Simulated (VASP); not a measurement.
# NbS2Br2 (P6_3/mmc) in VASP: single point with PBEsol

Aim: the single point of NbS2Br2 with PBEsol.

Everything below comes from runs of VASP 6.6.1. Logs are shortened: lines on timing, memory, paths and dates and some standing lists are left out, and cuts for length are marked.

### Step 1. The cell of the first run

It takes space group P6_3/mmc (No. 194, hexagonal). The conventional cell has a = 3.261 Å, b = 3.261 Å, c = 23.956 Å, α = 90.00°, β = 90.00°, γ = 120.00°. Within 3.5 Å of Nb (site symmetry -3m) lie 6 Br at 2.65 Å and 6 Nb at 3.26 Å. S (site symmetry 3m) has 1 S at 1.89 Å within 2.5 Å. Within 3.5 Å of Br (site symmetry 3m) lie 3 Nb at 2.65 Å and 6 Br at 3.26 Å.

### Step 2. Single point, PBEsol

Contents of INCAR:

```
SYSTEM = NbS2Br2
ALGO = Normal
EDIFF = 1E-6
ENCUT = 500
GGA = PS
GGA_COMPAT = .False.
ISIF = 2
ISMEAR = -1
LASPH = .True.
LCHARG = .False.
LREAL = .False.
LWAVE = .False.
NBANDS = 50
NELM = 120
PREC = Accurate
SIGMA = 0.03
```

Contents of KPOINTS:

```
k-points
0
Gamma
  6 6 2
  0 0 0
```

Contents of POSCAR:

```
NbS2Br2
1.0
    3.2613530293      0.0000000000      0.0000000000
   -1.6306765147      2.8244145741      0.0000000000
    0.0000000000      0.0000000000     23.9564963113
Nb S Br
2 4 4
Direct
    0.0000000000      0.0000000000      0.0000000000
    0.0000000000      0.0000000000      0.5000000000
    0.6666666667      0.3333333333      0.7895436508
    0.3333333333      0.6666666667      0.2104563492
    0.3333333333      0.6666666667      0.2895436508
    0.6666666667      0.3333333333      0.7104563492
    0.6666666667      0.3333333333      0.4224288125
    0.3333333333      0.6666666667      0.5775711875
    0.3333333333      0.6666666667      0.9224288125
    0.6666666667      0.3333333333      0.0775711875
```

Potentials or basis: VASP PAW PBE potentials, release 64 (Nb_sv, S, Br).

Launch:

```
$ cat potpaw_PBE.64/Nb_sv/POTCAR potpaw_PBE.64/S/POTCAR potpaw_PBE.64/Br/POTCAR > POTCAR
$ mpirun -np 1 vasp_std > vasp.out
```

OUTCAR:

```text
SYSTEM = NbS2Br2
   EDIFF = 1E-6
   ENCUT = 500
   GGA = PS
   ISIF = 2
   ISMEAR = -1
   LASPH = .True.
   LREAL = .False.
   NELM = 120
   PREC = Accurate

 ion  position               nearest neighbor table
   1  0.000  0.000  0.000-   9 2.65  10 2.65  10 2.65   9 2.65  10 2.65   9 2.65
   2  0.000  0.000  0.500-   7 2.65   8 2.65   7 2.65   8 2.65   7 2.65   8 2.65
   3  0.667  0.333  0.790-   6 1.89
   4  0.333  0.667  0.210-   5 1.89
   5  0.333  0.667  0.290-   4 1.89
   6  0.667  0.333  0.710-   3 1.89
   7  0.667  0.333  0.422-   2 2.65   2 2.65   2 2.65
   8  0.333  0.667  0.578-   2 2.65   2 2.65   2 2.65
   9  0.333  0.667  0.922-   1 2.65   1 2.65   1 2.65
  10  0.667  0.333  0.078-   1 2.65   1 2.65   1 2.65

  LATTYP: Found a hexagonal cell.
 ALAT       =     3.2613530293
 C/A-ratio  =     7.3455697976

  Lattice vectors:

 A1 = (   3.2613530293,   0.0000000000,   0.0000000000)
 A2 = (  -1.6306765147,   2.8244145741,   0.0000000000)
 A3 = (   0.0000000000,   0.0000000000,  23.9564963113)

Analysis of symmetry for initial positions (statically):
=====================================================================
 Subroutine PRICEL returns:
 Original cell was already a primitive cell.

 Routine SETGRP: Setting up the symmetry group for a
 hexagonal supercell.

 Subroutine GETGRP returns: Found 24 space group operations
 (whereof 12 operations were pure point group operations)
 out of a pool of 24 trial point group operations.

The static configuration has the point symmetry D_3d.
 The point group associated with its full space group is D_6h.

Analysis of symmetry for dynamics (positions and initial velocities):
=====================================================================
 Subroutine PRICEL returns:
 Original cell was already a primitive cell.

 Routine SETGRP: Setting up the symmetry group for a
 hexagonal supercell.

 Subroutine GETGRP returns: Found 24 space group operations
 (whereof 12 operations were pure point group operations)
 out of a pool of 24 trial point group operations.

The dynamic configuration has the point symmetry D_3d.
 The point group associated with its full space group is D_6h.

 Subroutine INISYM returns: Found 24 space group operations
 (whereof 12 operations are pure point group operations),
 and found     1 'primitive' translations

----------------------------------------------------------------------------------------

                                     Primitive cell

  volume of cell :     220.6732

  direct lattice vectors                    reciprocal lattice vectors
     3.261353029  0.000000000  0.000000000     0.306621206  0.177027836  0.000000000
    -1.630676515  2.824414574  0.000000000     0.000000000  0.354055672  0.000000000
     0.000000000  0.000000000 23.956496311     0.000000000  0.000000000  0.041742331

  length of vectors
     3.261353029  3.261353029 23.956496311     0.354055672  0.354055672  0.041742331

  position of ions in fractional coordinates (direct lattice)
     0.000000000  0.000000000  0.000000000
     0.000000000  0.000000000  0.500000000
     0.666666667  0.333333333  0.789543651
     0.333333333  0.666666667  0.210456349
     0.333333333  0.666666667  0.289543651
     0.666666667  0.333333333  0.710456349
     0.666666667  0.333333333  0.422428813
     0.333333333  0.666666667  0.577571187
     0.333333333  0.666666667  0.922428813
     0.666666667  0.333333333  0.077571187

  ion indices of the primitive-cell ions
   primitive index   ion index
                 1           1
                 2           2
                 3           3
                 4           4
                 5           5
                 6           6
                 7           7
                 8           8
                 9           9
                10          10

----------------------------------------------------------------------------------------

 KPOINTS: k-points

Automatic generation of k-mesh.
 Grid dimensions read from file:
 generate k-points for:    6    6    2

 Generating k-lattice:

  Cartesian coordinates                     Fractional coordinates (reciprocal lattice)
     0.051103534  0.029504639  0.000000000     0.166666667  0.000000000  0.000000000
     0.000000000  0.059009279  0.000000000     0.000000000  0.166666667  0.000000000
     0.000000000  0.000000000  0.020871166     0.000000000  0.000000000  0.500000000

  Length of vectors
     0.059009279  0.059009279  0.020871166

  Shift w.r.t. Gamma in fractional coordinates (k-lattice)
     0.000000000  0.000000000  0.000000000

 Subroutine IBZKPT returns following result:
 ===========================================

 Found     14 irreducible k-points:

 Following reciprocal coordinates:
            Coordinates               Weight
  0.000000  0.000000  0.000000      1.000000
  0.166667  0.000000  0.000000      6.000000
  0.333333  0.000000  0.000000      6.000000
  0.500000  0.000000  0.000000      3.000000
  0.166667  0.166667  0.000000      6.000000
  0.333333  0.166667  0.000000     12.000000
  0.333333  0.333333  0.000000      2.000000
  0.000000  0.000000  0.500000      1.000000
  0.166667  0.000000  0.500000      6.000000
  0.333333  0.000000  0.500000      6.000000
  0.500000  0.000000  0.500000      3.000000
  0.166667  0.166667  0.500000      6.000000
  0.333333  0.166667  0.500000     12.000000
  0.333333  0.333333  0.500000      2.000000
   k-points           NKPTS =     14   k-points in BZ     NKDIM =     14   number of bands    NBANDS=     50
   number of dos      NEDOS =    301   number of ions     NIONS =     10
   total plane-waves  NPLWV = 103680
   dimension x,y,z NGX =    24 NGY =   24 NGZ =  180
   dimension x,y,z NGXF=    48 NGYF=   48 NGZF=  360
   ions per type =               2   4   4
   NGX,Y,Z   is equivalent  to a cutoff of  12.23, 12.23, 12.49 a.u.
   NGXF,Y,Z  is equivalent  to a cutoff of  24.47, 24.47, 24.98 a.u.
 SYSTEM =  NbS2Br2
   PREC   = accura    normal or accurate (medium, high low for compatibility)
   ISTART =      0    job   : 0-new  1-cont  2-samecut
   ICHARG =      2    charge: 1-file 2-atom 10-const
   ISPIN  =      1    spin polarized calculation?
   LNONCOLLINEAR =      F non collinear calculations
   LSORBIT =      F    spin-orbit coupling
   LASPH  =      T    aspherical Exc in radial PAW
   ENCUT  =  500.0 eV  36.75 Ry    6.06 a.u.   5.95  5.95 43.68*2*pi/ulx,y,z
   NELM   =    120;   NELMIN=  2; NELMDL= -5     # of ELM steps
   EDIFF  = 0.1E-05   stopping-criterion for ELM
   LREAL  =      F    real-space projection
   EDIFFG = 0.1E-04   stopping-criterion for IOM
   NSW    =      0    number of steps for IOM
   IBRION =     -1    ionic relax: 0-MD 1-quasi-New 2-CG
   NFREE  =      0    steps in history (QN), initial steepest desc. (CG)
   ISIF   =      2    stress and relaxation
   ISYM   =      2    0-nonsym 1-usesym 2-fastsym
   POTIM  = 0.5000    time-step for ionic-motion
   TEBEG  =    0.0;   TEEND  =   0.0 temperature during run
   PSTRESS=    0.0 pullay stress
   NELECT =      78.0000    total number of electrons
   NUPDOWN=      -1.0000    fix difference up-down
   EMIN   =  10.00;   EMAX   =-10.00  energy-range for DOS
   EFERMI =   0.00;   METHOD = LEGACY
   ISMEAR =    -1;   SIGMA  =   0.03  broadening in eV -4-tet -1-fermi 0-gaus
   EFERMI_NEDOS =   21; number of points for ismear=-14 and -15
   IALGO  =     38    algorithm
   IMIX   =      4    mixing-type and parameters
     AMIX     =   0.40;   BMIX     =  1.00
     AMIX_MAG =   1.60;   BMIX_MAG =  1.00
  volume/ion in A,a.u.               =      22.07       148.92
  Fermi-wavevector in a.u.,A,eV,Ry     =   1.157506  2.187369 18.229354  1.339820
  Thomas-Fermi vector in A             =   2.294117
   LORBIT       =      0    0 simple, 1 ext, 2 COOP (PROOUT), +10 PAW based schemes
   GGA     = PS    functional components
   LHFCALC =     F    Hartree Fock is set to
   AEXX    =    0.0000 exact exchange contribution
   IVDW    =     0    specifies the selected vdW correction
   LEPSILON=     F    determine dielectric tensor
   LRPA    =     F    only Hartree local field effects (RPA)
 non-spin polarized calculation
  energy-cutoff  :      500.00
  volume of cell :      220.67
 maximum number of plane-waves:      5670
 NGX is ok and might be reduce to    24
   NGX = 11   NGY = 11   NGZ = 87

 number of electron      77.9999992 magnetization

 Free energy of the ion-electron system (eV)
  ---------------------------------------------------
  ext. energy  EPLUGINS =         0.00000000
  ---------------------------------------------------
  free energy    TOTEN  =       -50.39453640 eV

  energy without entropy =      -50.36639265  energy(sigma->0) =      -50.38046453

 E-fermi :   5.7961     XC(G=0): -10.0144

 val. band max:        5.7916435159   @ k =   0.3333   0.1667   0.0000
 cond. band min:       5.9384696744   @ k =   0.1667   0.0000   0.0000
 fundamental gap:      0.1468261585
 Fermi energy:         5.7961491057

 k-point     1 :       0.0000    0.0000    0.0000
  band No.  band energies     occupation
      1     -50.1373      2.00000
      2     -50.1373      2.00000
      3     -26.4607      2.00000
      4     -26.4607      2.00000
      5     -25.9789      2.00000
      6     -25.9789      2.00000
[... 42 lines left out ...]
     49       8.1187      0.00000
     50       8.6954      0.00000

 k-point     2 :       0.1667    0.0000    0.0000
  band No.  band energies     occupation
      1     -50.1259      2.00000
      2     -50.1259      2.00000
      3     -26.4350      2.00000
      4     -26.4350      2.00000
      5     -26.0928      2.00000
      6     -26.0928      2.00000
[... 628 lines left out ...]
 k-point    14 :       0.3333    0.3333    0.5000
  band No.  band energies     occupation
      1     -50.0857      2.00000
      2     -50.0857      2.00000
      3     -26.3446      2.00000
      4     -26.3446      2.00000
      5     -26.2867      2.00000
      6     -26.2867      2.00000
[... 42 lines left out ...]
     49      10.2049      0.00000
     50      10.2052      0.00000

------------------------ aborting loop because EDIFF is reached ----------------------------------------

  FORCE on cell =-STRESS in cart. coord.  units (eV):
  Direction    XX          YY          ZZ          XY          YZ          ZX
  --------------------------------------------------------------------------------------
  -------------------------------------------------------------------------------------
  Total       -0.0621095     -0.0621095     -0.8375346      0.0000000      0.0000000     -0.0000000
  in kB       -0.4509402     -0.4509402     -6.0808425      0.0000000      0.0000000     -0.0000000
  external PRESSURE =      -2.3275743 kB  Pullay stress =       0.0000000 kB

 VOLUME and BASIS-vectors are now :
 -----------------------------------------------------------------------------
  energy-cutoff  :      500.00
  volume of cell :      220.67
      direct lattice vectors                 reciprocal lattice vectors
     3.261353029  0.000000000  0.000000000     0.306621206  0.177027836  0.000000000
    -1.630676515  2.824414574  0.000000000     0.000000000  0.354055672  0.000000000
     0.000000000  0.000000000 23.956496311     0.000000000  0.000000000  0.041742331

 POSITION                                       TOTAL-FORCE (eV/Angst)
 -----------------------------------------------------------------------------------
      0.00000      0.00000      0.00000        -0.000000     -0.000000     -0.000000
      0.00000      0.00000     11.97825        -0.000000     -0.000000     -0.000000
      1.63068      0.94147     18.91470         0.000000     -0.000000     -0.201922
     -0.00000      1.88294      5.04180        -0.000000      0.000000      0.201922
     -0.00000      1.88294      6.93645        -0.000000      0.000000     -0.201922
      1.63068      0.94147     17.02004         0.000000     -0.000000      0.201922
      1.63068      0.94147     10.11991        -0.000000      0.000000      0.003830
     -0.00000      1.88294     13.83658        -0.000000     -0.000000     -0.003830
     -0.00000      1.88294     22.09816        -0.000000     -0.000000      0.003830
      1.63068      0.94147      1.85833        -0.000000      0.000000     -0.003830
 -----------------------------------------------------------------------------------
    total drift:                               -0.000000      0.000000      0.000000

  FREE ENERGIE OF THE ION-ELECTRON SYSTEM (eV)
  ---------------------------------------------------
  free  energy   TOTEN  =       -50.3945364022 eV

  energy  without entropy=      -50.3663926503  energy(sigma->0) =      -50.38046453
```

Run time: 4.4 min. Hardware: 1 thread of Intel Xeon 8481C, shared host; peak memory 0.37 GiB.

What came out:

- Free energy: -50.3945 eV
- Pressure: -0.2 GPa
- Largest force: 0.202 eV/Å
- Band gap on the k mesh: zero (bands 39 and 40 overlap by 1.61 eV)

Forces in eV/Å, atoms in the order of the input:
```
Nb   0.000  0.000  0.000
Nb   0.000  0.000  0.000
S    0.000  0.000 -0.202
S    0.000  0.000  0.202
S    0.000  0.000 -0.202
S    0.000  0.000  0.202
Br   0.000  0.000  0.004
Br   0.000  0.000 -0.004
Br   0.000  0.000  0.004
Br   0.000  0.000 -0.004
```

Stress tensor (GPa, compression positive):
```
-0.05  0.00  0.00
 0.00 -0.05  0.00
 0.00  0.00 -0.61
```

Caveat: the k points lie up to 0.37 Å⁻¹ apart, too coarse for converged energies and pressures of a metal; the PAW data sets were made with another functional, which shifts forces and pressure a little; this functional lacks dispersion, which binds layers or chains, so the pressure and a relaxed spacing across them are unreliable.

The gap in the log of VASP goes by the Fermi energy; the results here count the filled bands.